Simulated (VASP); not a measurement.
# SnP3 (C2/m) in VASP: single point with PBE

Aim: the single point of SnP3 with PBE.

Everything below comes from runs of VASP 6.6.1. Logs are shortened: lines on timing, memory, paths and dates and some standing lists are left out, and cuts for length are marked.

### 1 The crystal as given

The structure is monoclinic, space group C2/m (No. 12). The conventional cell has a = 9.058 Å, b = 7.177 Å, c = 5.603 Å, α = 90.00°, β = 113.45°, γ = 90.00°. P (site symmetry m) is surrounded by 3 P at 2.17 to 2.22 Å. Around P (site symmetry 1) lie 2 P at 2.17 to 2.19 Å. Around Sn (site symmetry m) lie 10 P at 2.98 to 3.43 Å.

The cell was built by a generator and needn't be a form met in nature.

### 2 Single point, PBE

The input, INCAR:

```
SYSTEM = SnP3
PREC     = Accurate       ! precision mode
ENCUT    = 520            ! plane-wave cutoff, eV
EDIFF    = 1E-6           ! SCF threshold, eV
ISMEAR   = -1             ! smearing method
SIGMA    = 0.1            ! smearing width, eV
LREAL    = .FALSE.        ! projectors in reciprocal space
LASPH    = .TRUE.         ! aspherical terms in the spheres
NELM     = 60             ! most SCF steps
ALGO     = Fast           ! electronic algorithm
ISIF     = 2              ! what is computed and relaxed
LWAVE    = .FALSE.        ! write WAVECAR
LCHARG   = .FALSE.        ! write CHGCAR
GGA      = PE             ! functional
NBANDS   = 39             ! bands
```

The input, KPOINTS:

```
Automatic mesh
0
G
  4 4 4
  0 0 0
```

The input, POSCAR:

```
SnP3
1.0
    4.5292420000      3.5883370000      0.0000000000
    4.5292420000     -3.5883370000      0.0000000000
    2.2297420000      0.0000000000     -5.1403130000
P Sn
6 2
Direct
    0.0105000000      0.0105000000      0.6906000000
    0.9895000000      0.9895000000      0.3094000000
    0.3964000000      0.8844000000      0.6795000000
    0.1156000000      0.6036000000      0.3205000000
    0.6036000000      0.1156000000      0.3205000000
    0.8844000000      0.3964000000      0.6795000000
    0.3382000000      0.3382000000      0.8523000000
    0.6618000000      0.6618000000      0.1477000000
```

Potentials or basis: VASP PAW PBE potentials, release 64 (P, Sn_d).

On the command line:

```bash
$ cat potpaw_PBE.64/P/POTCAR potpaw_PBE.64/Sn_d/POTCAR > POTCAR
$ mpirun -np 1 vasp_std > vasp.out
```

OUTCAR:

```text
SYSTEM = SnP3
   PREC = Accurate
   ENCUT = 520
   EDIFF = 1E-6
   ISMEAR = -1
   LREAL = .FALSE.
   LASPH = .TRUE.
   NELM = 60
   ISIF = 2
   GGA = PE

 ion  position               nearest neighbor table
   1  0.011  0.011  0.691-   3 2.17   6 2.17   2 2.22   8 3.18
   2  0.989  0.989  0.309-   4 2.17   5 2.17   1 2.22   7 3.18
   3  0.396  0.884  0.679-   1 2.17   5 2.19   7 2.98   7 3.06   8 3.22
   4  0.116  0.604  0.321-   2 2.17   6 2.19   8 2.98   8 3.06   7 3.22
   5  0.604  0.116  0.321-   2 2.17   3 2.19   8 2.98   8 3.06   7 3.22
   6  0.884  0.396  0.679-   1 2.17   4 2.19   7 2.98   7 3.06   8 3.22
   7  0.338  0.338  0.852-   3 2.98   6 2.98   6 3.06   3 3.06   2 3.18   5 3.22   4 3.22
   8  0.662  0.662  0.148-   4 2.98   5 2.98   5 3.06   4 3.06   1 3.18   3 3.22   6 3.22

  LATTYP: Found a base centered monoclinic cell.
 ALAT       =     9.0584840000
 B/A-ratio  =     0.7922599411
 C/A-ratio  =     0.6185456088
 COS(beta)  =    -0.3979489515

  Lattice vectors:

 A1 = (  -4.5292420000,  -3.5883370000,   0.0000000000)
 A2 = (  -4.5292420000,   3.5883370000,   0.0000000000)
 A3 = (   2.2297420000,   0.0000000000,  -5.1403130000)

Analysis of symmetry for initial positions (statically):
=====================================================================
 Subroutine PRICEL returns:
 Original cell was already a primitive cell.

 Routine SETGRP: Setting up the symmetry group for a
 base centered monoclinic supercell.

 Subroutine GETGRP returns: Found  4 space group operations
 (whereof  4 operations were pure point group operations)
 out of a pool of  4 trial point group operations.

The static configuration has the point symmetry C_2h.

Analysis of symmetry for dynamics (positions and initial velocities):
=====================================================================
 Subroutine PRICEL returns:
 Original cell was already a primitive cell.

 Routine SETGRP: Setting up the symmetry group for a
 base centered monoclinic supercell.

 Subroutine GETGRP returns: Found  4 space group operations
 (whereof  4 operations were pure point group operations)
 out of a pool of  4 trial point group operations.

The dynamic configuration has the point symmetry C_2h.

 Subroutine INISYM returns: Found  4 space group operations
 (whereof  4 operations are pure point group operations),
 and found     1 'primitive' translations

----------------------------------------------------------------------------------------

                                     Primitive cell

  volume of cell :     167.0853

  direct lattice vectors                    reciprocal lattice vectors
     4.529242000  3.588337000  0.000000000     0.110393748  0.139340313  0.047886107
     4.529242000 -3.588337000  0.000000000     0.110393748 -0.139340313  0.047886107
     2.229742000  0.000000000 -5.140313000     0.000000000  0.000000000 -0.194540683

  length of vectors
     5.778425003  5.778425003  5.603085500     0.184107527  0.184107527  0.194540683

  position of ions in fractional coordinates (direct lattice)
     0.010500000  0.010500000  0.690600000
     0.989500000  0.989500000  0.309400000
     0.396400000  0.884400000  0.679500000
     0.115600000  0.603600000  0.320500000
     0.603600000  0.115600000  0.320500000
     0.884400000  0.396400000  0.679500000
     0.338200000  0.338200000  0.852300000
     0.661800000  0.661800000  0.147700000

  ion indices of the primitive-cell ions
   primitive index   ion index
                 1           1
                 2           2
                 3           3
                 4           4
                 5           5
                 6           6
                 7           7
                 8           8

----------------------------------------------------------------------------------------

 KPOINTS: Automatic mesh

Automatic generation of k-mesh.
 Grid dimensions read from file:
 generate k-points for:    4    4    4

 Generating k-lattice:

  Cartesian coordinates                     Fractional coordinates (reciprocal lattice)
     0.027598437  0.034835078  0.011971527     0.250000000 -0.000000000  0.000000000
     0.027598437 -0.034835078  0.011971527    -0.000000000  0.250000000  0.000000000
     0.000000000  0.000000000 -0.048635171     0.000000000  0.000000000  0.250000000

  Length of vectors
     0.046026882  0.046026882  0.048635171

  Shift w.r.t. Gamma in fractional coordinates (k-lattice)
     0.000000000  0.000000000  0.000000000

 Subroutine IBZKPT returns following result:
 ===========================================

 Found     24 irreducible k-points:

 Following reciprocal coordinates:
            Coordinates               Weight
  0.000000  0.000000  0.000000      1.000000
  0.250000  0.000000  0.000000      4.000000
  0.500000  0.000000  0.000000      2.000000
  0.250000  0.250000  0.000000      2.000000
  0.500000  0.250000  0.000000      4.000000
 -0.250000  0.250000  0.000000      2.000000
[... 16 lines left out ...]
 -0.250000  0.250000  0.500000      2.000000
  0.500000  0.500000  0.500000      1.000000
   k-points           NKPTS =     24   k-points in BZ     NKDIM =     24   number of bands    NBANDS=     39
   number of dos      NEDOS =    301   number of ions     NIONS =      8
   total plane-waves  NPLWV =  96768
   dimension x,y,z NGX =    48 NGY =   48 NGZ =   42
   dimension x,y,z NGXF=    96 NGYF=   96 NGZF=   84
   ions per type =               6   2
   NGX,Y,Z   is equivalent  to a cutoff of  13.81, 13.81, 12.46 a.u.
   NGXF,Y,Z  is equivalent  to a cutoff of  27.62, 27.62, 24.92 a.u.
 SYSTEM =  SnP3
   PREC   = accura    normal or accurate (medium, high low for compatibility)
   ISTART =      0    job   : 0-new  1-cont  2-samecut
   ICHARG =      2    charge: 1-file 2-atom 10-const
   ISPIN  =      1    spin polarized calculation?
   LNONCOLLINEAR =      F non collinear calculations
   LSORBIT =      F    spin-orbit coupling
   LASPH  =      T    aspherical Exc in radial PAW
   ENCUT  =  520.0 eV  38.22 Ry    6.18 a.u.  10.74 10.74 10.42*2*pi/ulx,y,z
   NELM   =     60;   NELMIN=  2; NELMDL= -5     # of ELM steps
   EDIFF  = 0.1E-05   stopping-criterion for ELM
   LREAL  =      F    real-space projection
   EDIFFG = 0.1E-04   stopping-criterion for IOM
   NSW    =      0    number of steps for IOM
   IBRION =     -1    ionic relax: 0-MD 1-quasi-New 2-CG
   NFREE  =      0    steps in history (QN), initial steepest desc. (CG)
   ISIF   =      2    stress and relaxation
   ISYM   =      2    0-nonsym 1-usesym 2-fastsym
   POTIM  = 0.5000    time-step for ionic-motion
   TEBEG  =    0.0;   TEEND  =   0.0 temperature during run
   PSTRESS=    0.0 pullay stress
   NELECT =      58.0000    total number of electrons
   NUPDOWN=      -1.0000    fix difference up-down
   EMIN   =  10.00;   EMAX   =-10.00  energy-range for DOS
   EFERMI =   0.00;   METHOD = LEGACY
   ISMEAR =    -1;   SIGMA  =   0.10  broadening in eV -4-tet -1-fermi 0-gaus
   EFERMI_NEDOS =   21; number of points for ismear=-14 and -15
   IALGO  =     68    algorithm
   IMIX   =      4    mixing-type and parameters
     AMIX     =   0.40;   BMIX     =  1.00
     AMIX_MAG =   1.60;   BMIX_MAG =  1.00
  volume/ion in A,a.u.               =      20.89       140.94
  Fermi-wavevector in a.u.,A,eV,Ry     =   1.150548  2.174220 18.010856  1.323761
  Thomas-Fermi vector in A             =   2.287211
   LORBIT       =      0    0 simple, 1 ext, 2 COOP (PROOUT), +10 PAW based schemes
   GGA     = PE    functional components
   LHFCALC =     F    Hartree Fock is set to
   AEXX    =    0.0000 exact exchange contribution
   IVDW    =     0    specifies the selected vdW correction
   LEPSILON=     F    determine dielectric tensor
   LRPA    =     F    only Hartree local field effects (RPA)
 non-spin polarized calculation
 RMM-DIIS sequential band-by-band and
  energy-cutoff  :      520.00
  volume of cell :      167.09
 maximum number of plane-waves:      4520
 NGX is ok and might be reduce to    48
   NGX = 21   NGY = 21   NGZ = 21

 number of electron      58.0000000 magnetization

 Free energy of the ion-electron system (eV)
  ---------------------------------------------------
  ext. energy  EPLUGINS =         0.00000000
  ---------------------------------------------------
  free energy    TOTEN  =       -39.14937287 eV

  energy without entropy =      -39.09929508  energy(sigma->0) =      -39.12433398

 E-fermi :   7.1661     XC(G=0): -10.0786

 val. band max:        7.1628236859   @ k =   0.5000   0.5000   0.2500
 cond. band min:       7.1708566335   @ k =   0.5000   0.5000   0.0000
 fundamental gap:      0.0080329476
 Fermi energy:         7.1661451776

 k-point     1 :       0.0000    0.0000    0.0000
  band No.  band energies     occupation
      1     -14.7156      2.00000
      2     -14.7140      2.00000
      3     -14.7113      2.00000
      4     -14.7062      2.00000
      5     -14.6988      2.00000
      6     -14.6894      2.00000
[... 31 lines left out ...]
     38      11.5160      0.00000
     39      12.0518      0.00000

 k-point     2 :       0.2500    0.0000    0.0000
  band No.  band energies     occupation
      1     -14.7163      2.00000
      2     -14.7152      2.00000
      3     -14.7106      2.00000
      4     -14.7045      2.00000
      5     -14.6985      2.00000
      6     -14.6891      2.00000
[... 31 lines left out ...]
     38      10.9523      0.00000
     39      11.5813      0.00000

 k-point     3 :       0.5000    0.0000    0.0000
  band No.  band energies     occupation
      1     -14.7167      2.00000
      2     -14.7164      2.00000
      3     -14.7098      2.00000
      4     -14.7035      2.00000
      5     -14.6976      2.00000
      6     -14.6889      2.00000
[... 31 lines left out ...]
     38      11.3441      0.00000
     39      11.5748      0.00000

 k-point     4 :       0.2500    0.2500    0.0000
  band No.  band energies     occupation
      1     -14.7172      2.00000
      2     -14.7149      2.00000
      3     -14.7080      2.00000
      4     -14.7052      2.00000
      5     -14.6996      2.00000
      6     -14.6888      2.00000
[... 31 lines left out ...]
     38      10.7230      0.00000
     39      11.2396      0.00000
[... 754 lines left out ...]
     38      11.0462      0.00000
     39      11.1532      0.00000

 k-point    23 :      -0.2500    0.2500    0.5000
  band No.  band energies     occupation
      1     -14.7163      2.00000
      2     -14.7122      2.00000
      3     -14.7036      2.00000
      4     -14.7023      2.00000
      5     -14.7001      2.00000
      6     -14.7000      2.00000
[... 31 lines left out ...]
     38      11.2628      0.00000
     39      11.5648      0.00000

 k-point    24 :       0.5000    0.5000    0.5000
  band No.  band energies     occupation
      1     -14.7145      2.00000
      2     -14.7088      2.00000
      3     -14.7047      2.00000
      4     -14.7019      2.00000
      5     -14.7014      2.00000
      6     -14.7005      2.00000
[... 31 lines left out ...]
     38      10.5128      0.00000
     39      10.5419      0.00000

------------------------ aborting loop because EDIFF is reached ----------------------------------------

  FORCE on cell =-STRESS in cart. coord.  units (eV):
  Direction    XX          YY          ZZ          XY          YZ          ZX
  --------------------------------------------------------------------------------------
  -------------------------------------------------------------------------------------
  Total       -0.4195202      1.9602350      2.7247526      0.0000000      0.0000000     -0.2691791
  in kB       -4.0227699     18.7966478     26.1275900      0.0000000      0.0000000     -2.5811526
  external PRESSURE =      13.6338226 kB  Pullay stress =       0.0000000 kB

 VOLUME and BASIS-vectors are now :
 -----------------------------------------------------------------------------
  energy-cutoff  :      520.00
  volume of cell :      167.09
      direct lattice vectors                 reciprocal lattice vectors
     4.529242000  3.588337000  0.000000000     0.110393748  0.139340313  0.047886107
     4.529242000 -3.588337000  0.000000000     0.110393748 -0.139340313  0.047886107
     2.229742000  0.000000000 -5.140313000     0.000000000  0.000000000 -0.194540683

 POSITION                                       TOTAL-FORCE (eV/Angst)
 -----------------------------------------------------------------------------------
      1.63497      0.00000     -3.54990        -0.387872     -0.000000     -0.293624
      9.65325      0.00000     -1.59041         0.387872     -0.000000      0.293624
      7.31616     -1.75111     -3.49284         0.165263      0.269143     -0.488014
      3.97206     -1.75111     -1.64747        -0.165263      0.269143      0.488014
      3.97206      1.75111     -1.64747        -0.165263     -0.269143      0.488014
      7.31616      1.75111     -3.49284         0.165263     -0.269143     -0.488014
      4.96399      0.00000     -4.38109        -0.118754     -0.000000     -0.050635
      6.32424      0.00000     -0.75922         0.118754     -0.000000      0.050635
 -----------------------------------------------------------------------------------
    total drift:                                0.000000     -0.000000     -0.000000

  FREE ENERGIE OF THE ION-ELECTRON SYSTEM (eV)
  ---------------------------------------------------
  free  energy   TOTEN  =       -39.1493728666 eV

  energy  without entropy=      -39.0992950835  energy(sigma->0) =      -39.12433398
```

It took 3.1 min on 1 thread of Intel Xeon Platinum 8559C (Emerald Rapids), shared host; peak memory 0.36 GiB.

Results:

```
Free energy            : -39.1494 eV
Pressure               : 1.4 GPa
Largest force          : 0.581 eV/Å
Band gap on the k mesh : none (metal or under the smearing width)
```

Forces in eV/Å, atoms in the order of the input:
```
P   -0.388  0.000 -0.294
P    0.388  0.000  0.294
P    0.165  0.269 -0.488
P   -0.165  0.269  0.488
P   -0.165 -0.269  0.488
P    0.165 -0.269 -0.488
Sn  -0.119  0.000 -0.051
Sn   0.119  0.000  0.051
```
